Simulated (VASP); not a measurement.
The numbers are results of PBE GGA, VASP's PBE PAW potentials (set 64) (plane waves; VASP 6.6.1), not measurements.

A VASP calculation is set up with these files.

File POSCAR:
```
Al36N35
1
    4.6932676572    -8.1289780179     0.0000000000
    4.6932676572     8.1289780179     0.0000000000
    0.0000000000     0.0000000000    10.0192026156
Al N
36 35
Direct
  0.2200859324   0.1077977440   0.2462642091
  0.1109739828   0.2214556020   0.9991499594
  0.2223223910   0.1127882626   0.7466768433
  0.1117671023   0.2229205110   0.5000373739
  0.2237980596   0.4428503460   0.2500099669
  0.1107743371   0.5547270790   0.0022141926
  0.2194376447   0.4442043641   0.7528326834
  0.1113147130   0.5558565087   0.5004368251
  0.2216325425   0.7761086120   0.2488916622
  0.1113996652   0.8887039671   0.9989864118
  0.2222358364   0.7781832097   0.7499741216
  0.1113182474   0.8879943136   0.4992477787
  0.5552152672   0.1078127240   0.2462524927
  0.4422637588   0.2175996639   0.9923429574
  0.5570063752   0.1128469895   0.7466711446
  0.4383461148   0.2094589938   0.4939853858
  0.5495718981   0.4314610605   0.2285062598
  0.4437338653   0.5553317684   0.9969811616
  0.5572561340   0.4482761142   0.7478594062
  0.4454803793   0.5682698485   0.5120853534
  0.5557170314   0.7754609783   0.2478219121
  0.4440530349   0.8887475040   0.9989979754
  0.5573657450   0.7826640172   0.7532930185
  0.4434405421   0.8880534250   0.4992315072
  0.8891417997   0.1107349319   0.2493830158
  0.7774617880   0.2214630439   0.9991008400
  0.8893385897   0.1120934000   0.7497280128
  0.7782710666   0.2228562894   0.5000268004
  0.8863690387   0.4427509340   0.2499097087
  0.7784809876   0.5553342267   0.9968538653
  0.8910979888   0.4441560666   0.7527738845
  0.7894540083   0.5680993748   0.5117596663
  0.8869936786   0.7754048677   0.2477729359
  0.7782628043   0.8897423223   0.0008337895
  0.8915057898   0.7825454210   0.7531544444
  0.7785591601   0.8903251309   0.5001878921
  0.2196487338   0.1095491852   0.4394430002
  0.1112684505   0.2210841101   0.1916652415
  0.2205399130   0.1098359436   0.9374766696
  0.1112875735   0.2236650416   0.6912719266
  0.2283602593   0.4460186918   0.4436462039
  0.1101694429   0.5530050512   0.1950380856
  0.2206173799   0.4435104546   0.9435835429
  0.1112650211   0.5562422282   0.6917397622
  0.2220035788   0.7771437349   0.4416211314
  0.1090046529   0.8852842696   0.1911411849
  0.2216381243   0.7765783194   0.9421911449
  0.1122326061   0.8901336659   0.6907039935
  0.5570487205   0.1095234446   0.4394458514
  0.4384698933   0.2095090373   0.1816684178
  0.5562207754   0.1098592793   0.9374318801
  0.4468439631   0.2271534056   0.6839737346
  0.4448961400   0.5528538795   0.1907146291
  0.5547492103   0.4426928728   0.9412902377
  0.4424298749   0.5591765937   0.6996472713
  0.5569009885   0.7797769864   0.4400067037
  0.4435326750   0.8853065251   0.1911663150
  0.5564251515   0.7788396334   0.9435536668
  0.4442087699   0.8902265460   0.6907048506
  0.8901608889   0.1131468604   0.4419452927
  0.7772955073   0.2209702508   0.1916198373
  0.8890079117   0.1110689749   0.9418462696
  0.7789322762   0.2236411400   0.6912467184
  0.8845295233   0.4458835712   0.4435561293
  0.7755454701   0.5529571181   0.1904854001
  0.8897086868   0.4435053623   0.9434949121
  0.7828977738   0.5589893936   0.6993749522
  0.8895269982   0.7795988741   0.4400067069
  0.7778861663   0.8884712687   0.1926085654
  0.8891195124   0.7788438170   0.9433887554
  0.7781740858   0.8900768525   0.6920915570
```

**INCAR**
```
ALGO = Fast
EDIFF = 1E-6
ENCUT = 400
GGA = PE
ISMEAR = 0
ISPIN = 2
ISYM = 0
LASPH = .TRUE.
LCHARG = .FALSE.
LHYPERFINE = .TRUE.
LORBIT = 11
LREAL = Auto
LWAVE = .TRUE.
MAGMOM = 71*0.0423
NELECT = 281.0
NELM = 100
NELMIN = 4
NUPDOWN = 3
PREC = Normal
SIGMA = 0.05
SYSTEM = Al36N35
```

KPOINTS:
```
Automatic mesh
0
Gamma
1 1 1
0 0 0
```

POTCAR, in this order: Al N (PBE.64 set). Program: vasp_gam. Read from the step before: WAVECAR.

The resulting files:

File OUTCAR:
```
 ion  position               nearest neighbor table
   1  0.220  0.108  0.246-  38 1.89  50 1.89  46 1.89  37 1.94  10 3.05  16 3.05   2 3.07  17 3.07
                            12 3.10  14 3.12  25 3.12   9 3.12  33 3.12   4 3.12   5 3.13  13 3.15
   2  0.111  0.221  0.999-  43 1.89  62 1.89  39 1.90  38 1.93   7 3.06   1 3.07  27 3.08  25 3.09
                             5 3.09   3 3.10  34 3.12  10 3.13  14 3.13  18 3.13   6 3.13  26 3.13
   3  0.222  0.113  0.747-  40 1.89  48 1.89  39 1.91  52 1.93  14 3.04   4 3.05  12 3.08  16 3.08
                             2 3.10  35 3.10  10 3.12  27 3.12   7 3.13  11 3.14  15 3.14  19 3.15
   4  0.112  0.223  0.500-  60 1.89  37 1.90  41 1.90  40 1.92   3 3.05   5 3.08  27 3.09  25 3.10
                             7 3.11  36 3.12   1 3.12   8 3.13  28 3.13  16 3.13  12 3.14  20 3.19
   5  0.224  0.443  0.250-  53 1.89  38 1.90  42 1.90  41 1.94   4 3.08   6 3.08   2 3.09  18 3.10
                             8 3.11  21 3.12  17 3.12   1 3.13  25 3.13   9 3.14  29 3.17  20 3.19
   6  0.111  0.555  0.002-  43 1.89  66 1.89  47 1.90  42 1.93   9 3.06   7 3.07  31 3.07  29 3.08
                             5 3.08  11 3.11  30 3.12  18 3.12  26 3.13   2 3.13  22 3.13  10 3.13
   7  0.219  0.444  0.753-  55 1.89  44 1.89  40 1.90  43 1.91  20 3.03  18 3.05   2 3.06   6 3.07
                            31 3.08   8 3.10   4 3.11  27 3.11  11 3.12   3 3.13  19 3.15  23 3.17
   8  0.111  0.556  0.500-  45 1.89  44 1.92  64 1.93  41 1.93  20 3.08  32 3.08  11 3.08   9 3.09
                             7 3.10  31 3.10  29 3.11   5 3.11  12 3.12  24 3.12  28 3.13   4 3.13
   9  0.222  0.776  0.249-  42 1.89  46 1.89  57 1.89  45 1.93   6 3.06  22 3.09  24 3.09  10 3.09
                            12 3.09   8 3.09   1 3.12  13 3.12  33 3.14  29 3.14   5 3.14  21 3.14
  10  0.111  0.889  0.999-  70 1.89  47 1.90  39 1.90  46 1.93  35 3.04   1 3.05  11 3.08  33 3.09
                             9 3.09  14 3.10   3 3.12  22 3.12   2 3.13  30 3.13  34 3.13   6 3.13
  11  0.222  0.778  0.750-  44 1.90  48 1.90  59 1.90  47 1.93  10 3.08  22 3.08   8 3.08  12 3.09
                            24 3.09   6 3.11   7 3.12  31 3.12  23 3.13  35 3.13   3 3.14  15 3.14
  12  0.111  0.888  0.499-  45 1.89  37 1.90  68 1.90  48 1.92  32 3.01  16 3.04   3 3.08  11 3.09
                             9 3.09   1 3.10  35 3.11  33 3.11  24 3.12   8 3.12  36 3.13   4 3.14
  13  0.555  0.108  0.246-  61 1.89  57 1.89  50 1.89  49 1.94  22 3.05  16 3.05  26 3.07  17 3.07
                            24 3.10  25 3.12  21 3.12   9 3.12  14 3.12  28 3.12  29 3.13   1 3.15
  14  0.442  0.218  0.992-  51 1.88  39 1.88  50 1.90  54 1.90  17 2.94  15 3.04   3 3.04  19 3.08
                            22 3.10  10 3.10   1 3.12  13 3.12   2 3.13  26 3.13  30 3.16  18 3.16
  15  0.557  0.113  0.747-  63 1.89  59 1.89  51 1.91  52 1.93  14 3.04  28 3.06  16 3.08  24 3.08
                            26 3.10  23 3.10  22 3.12  27 3.12  31 3.12   3 3.14  11 3.14  19 3.15
  16  0.438  0.209  0.494-  49 1.86  37 1.86  52 1.91  24 3.04  12 3.04   1 3.05  13 3.05  15 3.08
                             3 3.08  28 3.13   4 3.13  19 3.20  17 3.21  32 3.34  20 3.34
  17  0.550  0.431  0.229-  50 1.86  65 1.88  53 1.88  14 2.94  30 2.98  18 2.98  13 3.07   1 3.07
                            29 3.12   5 3.12  33 3.20  21 3.21  16 3.21
  18  0.444  0.555  0.997-  43 1.89  58 1.89  54 1.90  53 1.94  17 2.98   7 3.05  23 3.06  19 3.07
                            21 3.09   5 3.10   6 3.12  22 3.13   2 3.13  34 3.14  30 3.14  14 3.16
  19  0.557  0.448  0.748-  55 1.90  67 1.90  52 1.91  54 1.94  20 3.02  32 3.03  18 3.07  30 3.08
                            14 3.08  35 3.14  23 3.14   3 3.15  15 3.15   7 3.15  31 3.15  16 3.20
  20  0.445  0.568  0.512-  56 1.87  55 1.88  41 1.90  23 2.98  24 3.01  19 3.02   7 3.03  36 3.08
                             8 3.08  21 3.14   5 3.19   4 3.19  32 3.23  16 3.34
  21  0.556  0.775  0.248-  69 1.89  57 1.89  53 1.90  56 1.93  34 3.07  18 3.09  22 3.09  33 3.11
                            36 3.11  24 3.11   5 3.12  13 3.12  25 3.14  20 3.14   9 3.14  17 3.21
  22  0.444  0.889  0.999-  58 1.89  47 1.90  51 1.90  57 1.93  23 3.04  13 3.05  11 3.08   9 3.09
                            21 3.09  14 3.10  15 3.12  10 3.12  26 3.13  18 3.13   6 3.13  34 3.13
  23  0.557  0.783  0.753-  55 1.89  71 1.90  59 1.90  58 1.91  20 2.98  22 3.04  18 3.06  34 3.06
                            15 3.10  27 3.10  24 3.11  36 3.11  11 3.13  35 3.14  19 3.14   7 3.17
  24  0.443  0.888  0.499-  45 1.89  49 1.90  56 1.90  59 1.92  20 3.01  16 3.04  15 3.08   9 3.09
                            11 3.09  13 3.10  23 3.11  21 3.11  12 3.12   8 3.12  36 3.14  28 3.14
  25  0.889  0.111  0.249-  69 1.89  61 1.90  38 1.90  60 1.93  34 3.07  36 3.09   2 3.09  26 3.09
                             4 3.10  28 3.10   1 3.12  13 3.12   5 3.13  29 3.13  33 3.14  21 3.14
  26  0.777  0.221  0.999-  66 1.89  62 1.89  51 1.90  61 1.93  31 3.06  13 3.07  27 3.08  29 3.09
                            25 3.09  15 3.10  34 3.12  22 3.13   6 3.13  14 3.13  30 3.13   2 3.13
  27  0.889  0.112  0.750-  71 1.89  40 1.90  63 1.90  62 1.92  26 3.08   2 3.08  36 3.08  28 3.08
                             4 3.09  34 3.10  35 3.10  23 3.10   7 3.11  31 3.11   3 3.12  15 3.12
  28  0.778  0.223  0.500-  60 1.89  49 1.90  64 1.90  63 1.92  15 3.06  29 3.08  27 3.08  25 3.10
                            31 3.11  36 3.12  13 3.12   8 3.13   4 3.13  16 3.13  24 3.14  32 3.19
  29  0.886  0.443  0.250-  65 1.89  61 1.90  42 1.90  64 1.94  28 3.08   6 3.08  26 3.09  30 3.10
                             8 3.11  17 3.12  33 3.12  13 3.13  25 3.13   9 3.14   5 3.17  32 3.19
  30  0.778  0.555  0.997-  66 1.89  70 1.89  54 1.90  65 1.94  17 2.98  31 3.05  35 3.06  19 3.08
                            33 3.09  29 3.10   6 3.12  10 3.13  26 3.13  34 3.14  18 3.14  14 3.16
  31  0.891  0.444  0.753-  67 1.89  44 1.89  63 1.90  66 1.91  32 3.03  30 3.05  26 3.06   6 3.07
                             7 3.08   8 3.10  28 3.11  27 3.11  11 3.12  15 3.12  19 3.15  35 3.17
  32  0.789  0.568  0.512-  68 1.86  67 1.88  64 1.90  35 2.98  12 3.01  19 3.03  31 3.03  36 3.08
                             8 3.08  33 3.14  29 3.19  28 3.19  20 3.23  16 3.34
  33  0.887  0.775  0.248-  69 1.89  46 1.89  65 1.90  68 1.93  34 3.07  30 3.09  10 3.09  21 3.11
                            12 3.11  36 3.11  29 3.12   1 3.12  32 3.14  25 3.14   9 3.14  17 3.20
  34  0.778  0.890  0.001-  70 1.89  58 1.89  62 1.89  69 1.92  35 3.06  23 3.06  21 3.07  33 3.07
                            25 3.07  27 3.10  26 3.12   2 3.12  10 3.13  22 3.13  18 3.14  30 3.14
  35  0.892  0.783  0.753-  67 1.90  71 1.90  48 1.90  70 1.91  32 2.98  10 3.04  34 3.06  30 3.06
                             3 3.10  27 3.10  36 3.11  12 3.11  11 3.13  23 3.14  19 3.14  31 3.17
  36  0.779  0.890  0.500-  56 1.90  68 1.90  60 1.90  71 1.92  20 3.08  32 3.08  27 3.08  25 3.09
                            35 3.11  23 3.11  21 3.11  33 3.11  28 3.12   4 3.12  12 3.13  24 3.14
  37  0.220  0.110  0.439-  16 1.86  12 1.90   4 1.90   1 1.94
  38  0.111  0.221  0.192-   1 1.89   5 1.90  25 1.90   2 1.93
...
```

**OSZICAR**
```
       N       E                     dE             d eps       ncg     rms          rms(c)
DAV:   1    -0.531536471598E+03   -0.53154E+03   -0.11976E-05   880   0.924E-03    0.335E-03
RMM:   2    -0.531536471277E+03    0.32101E-06   -0.20005E-06   454   0.352E-03    0.212E-03
RMM:   3    -0.531536471231E+03    0.45389E-07   -0.10035E-06   549   0.193E-03    0.115E-03
RMM:   4    -0.531536471240E+03   -0.86093E-08   -0.18128E-07   434   0.900E-04
   1 F= -.53153647E+03 E0= -.53153641E+03  d E =-.126479E-03  mag=     3.0000
```

**OUTCAR**
```
------------------------ aborting loop because EDIFF is reached ----------------------------------------
  FORCE on cell =-STRESS in cart. coord.  units (eV):
  Direction    XX          YY          ZZ          XY          YZ          ZX
  --------------------------------------------------------------------------------------
  Total      -23.3904910    -25.1343583    -39.4005699      1.8352968      2.0348973      3.3880188
  in kB      -49.0202467    -52.6749287    -82.5731133      3.8462938      4.2646034      7.1003862
  external PRESSURE =     -61.4227629 kB  Pullay stress =       0.0000000 kB
  volume of cell :      764.49
      direct lattice vectors                 reciprocal lattice vectors
     4.693267657 -8.128978018  0.000000000     0.106535582 -0.061508347  0.000000000
     4.693267657  8.128978018  0.000000000     0.106535582  0.061508347  0.000000000
     0.000000000  0.000000000 10.019202616     0.000000000  0.000000000  0.099808342
 POSITION                                       TOTAL-FORCE (eV/Angst)
 -----------------------------------------------------------------------------------
      1.53885     -0.91279      2.46737        -0.000224      0.006113      0.004273
      1.56018      0.89810     10.01069        -0.002557      0.003225      0.006061
      1.57276     -0.89040      7.48111        -0.003049      0.003860      0.009099
      1.57078      0.90356      5.00998        -0.002277      0.008310     -0.011261
      3.12876      1.78067      2.50490        -0.007850      0.001883     -0.009020
      3.12338      3.60888      0.02218         0.002762      0.000505     -0.007166
      3.11465      1.82712      7.54278         0.003736     -0.007118      0.005743
      3.13121      3.61367      5.01398         0.005575     -0.001207     -0.016186
      4.68267      4.50732      2.49370         0.000030     -0.005574     -0.001729
      4.69375      6.31869     10.00905        -0.010418      0.001791      0.006800
      4.69523      4.51928      7.51414         0.002534     -0.005751     -0.002811
      4.69004      6.31358      5.00206         0.005132      0.002684     -0.011994
      3.11177     -3.63693      2.46725        -0.005725      0.011729      0.008607
      3.09692     -1.82629      9.94249        -0.004503     -0.001436     -0.001391
      3.14380     -3.61056      7.48105         0.007147     -0.013865      0.005814
      3.04032     -1.86062      4.94934        -0.006930      0.004712      0.014397
      4.60425     -0.96012      2.28945        -0.003278      0.006945      0.015624
      4.68888      0.90718      9.98896         0.000795      0.005599     -0.000961
      4.71923     -0.88590      7.49295         0.010464     -0.005642     -0.000600
      4.75780      0.99815      5.13069         0.002939      0.004853     -0.011286
      6.24757      1.78629      2.48298        -0.005006     -0.004418     -0.001288
      6.25519      3.61491     10.00916        -0.003020     -0.012894      0.013654
      6.28912      1.83144      7.54740         0.002041     -0.005221     -0.001074
      6.24906      3.61425      5.00190         0.007671     -0.007916     -0.008315
      4.69269     -6.32765      2.49862        -0.007835     -0.001095     -0.003382
      4.68822     -4.51970     10.01019        -0.000991     -0.007140      0.005259
      4.69999     -6.31821      7.51168        -0.001954     -0.001696     -0.006866
      4.69856     -4.51495      5.00987        -0.001535      0.004640     -0.011214
      6.23792     -3.60616      2.50390         0.000872     -0.005273     -0.004973
      6.25995     -1.81396      9.98768         0.008623      0.002553     -0.002841
      6.26670     -3.63318      7.54219         0.000233      0.002523      0.000342
      6.37136     -1.79939      5.12742        -0.008918     -0.005702      0.006021
      7.80208     -0.90710      2.48249        -0.003322      0.010574     -0.000928
      7.82839      0.90621      0.00835        -0.002102     -0.003585     -0.000178
      7.85677     -0.88574      7.54601         0.000654     -0.003602      0.000251
      7.83252      0.90854      5.01148        -0.006521      0.002179     -0.011690
      1.54501     -0.89500      4.40287         0.018805      0.004759      0.008046
      1.55982      0.89269      1.92033        -0.011915      0.004099      0.010944
      1.55054     -0.89991      9.39277         0.002495     -0.005823      0.001384
      1.57202      0.91351      6.92599         0.005243     -0.006343     -0.004243
      3.16504      1.76934      4.44498         0.000072     -0.002909     -0.000375
      3.11246      3.59980      1.95413         0.000665      0.002832     -0.001441
      3.11693      1.81189      9.45395         0.007407     -0.005046     -0.004930
      3.13279      3.61721      6.93068         0.005432     -0.006023     -0.008887
      4.68927      4.51272      4.42469         0.002919      0.011776      0.000682
      4.66646      6.31036      1.91508         0.009547      0.003725      0.012260
      4.68490      4.51110      9.44000         0.004210     -0.000798      0.006788
      4.70437      6.32354      6.92030        -0.003723      0.009009     -0.001554
      3.12840     -3.63792      4.40290         0.011479      0.012161      0.007473
      3.04114     -1.86122      1.82017        -0.000208      0.002341     -0.007888
      3.12609     -3.62846      9.39232        -0.003480      0.006743      0.008046
      3.16325     -1.78586      6.85287        -0.000912     -0.000714      0.016790
      4.68271      0.87759      1.91081         0.000797     -0.001227     -0.008049
      4.68126     -0.91090      9.43098         0.004187      0.001570     -0.016661
      4.70081      0.94903      7.00991         0.000371     -0.002350     -0.002707
      6.27339      1.81175      4.40852        -0.009532     -0.002220      0.008956
      6.23660      3.59117      1.91533        -0.004729      0.009739      0.011140
      6.26676      1.80800      9.45366        -0.001486     -0.010337     -0.011141
      6.26286      3.62567      6.92031         0.007025     -0.018274      0.004172
      4.70879     -6.31633      4.42794        -0.002563     -0.001887      0.008683
      4.68513     -4.52236      1.91988        -0.002554      0.007602      0.009148
      4.69363     -6.32385      9.43655        -0.005855     -0.002560      0.008295
      4.70535     -4.51395      6.92574        -0.001226      0.001106     -0.002385
      6.24398     -3.56574      4.44408         0.003862      0.006619     -0.000127
      6.23502     -1.80942      1.90851        -0.012095      0.007789     -0.003262
      6.25713     -3.62718      9.45307         0.000376      0.009308     -0.004350
      6.29784     -1.82015      7.00718         0.007374     -0.002987     -0.005975
      7.83365     -0.89360      4.40852         0.008197     -0.006691     -0.002258
      7.82066      0.89894      1.92978        -0.003582      0.000644     -0.002458
      7.82820     -0.89643      9.45200        -0.011058     -0.003886     -0.004808
      7.82955      0.90966      6.93421         0.001267     -0.007291     -0.004099
 -----------------------------------------------------------------------------------
    total drift:                                0.020439     -0.006520     -0.048948
  FREE ENERGIE OF THE ION-ELECTRON SYSTEM (eV)
  ---------------------------------------------------
  free  energy   TOTEN  =      -531.5364712399 eV

  energy  without entropy=     -531.5363447613  energy(sigma->0) =     -531.53640800

 total charge

# of ion       s       p       d       tot
------------------------------------------
    1        0.358   0.429   0.000   0.787
    2        0.358   0.429   0.000   0.787
    3        0.358   0.427   0.000   0.785
    4        0.358   0.428   0.000   0.786
    5        0.357   0.424   0.000   0.781
    6        0.358   0.429   0.000   0.787
    7        0.360   0.434   0.000   0.794
    8        0.358   0.417   0.000   0.775
    9        0.358   0.429   0.000   0.788
   10        0.358   0.429   0.000   0.788
   11        0.358   0.427   0.000   0.785
   12        0.360   0.430   0.000   0.790
   13        0.358   0.429   0.000   0.787
...
```
(Selected blocks of OUTCAR.)

At this cut-off the stress carries a Pulay error, which pulls relaxed volumes low. The cell is charged, with a uniform compensating background, so its total energy and pressure also carry errors from the charge and aren't those of an isolated defect.  The supercell is sampled at Γ alone, which is coarse: total energies, pressure and levels can be off, energies of defects by several tenths of an eV.

The cell is a supercell with a defect, built from AlN (wurtzite): vac_N, charge +2. NUPDOWN = 3 holds it in a high-spin state with three unpaired electrons. This is an excited state, not the ground state: the highest filled spin-up level (9.19 eV) lies above the lowest empty spin-down level (5.97 eV).
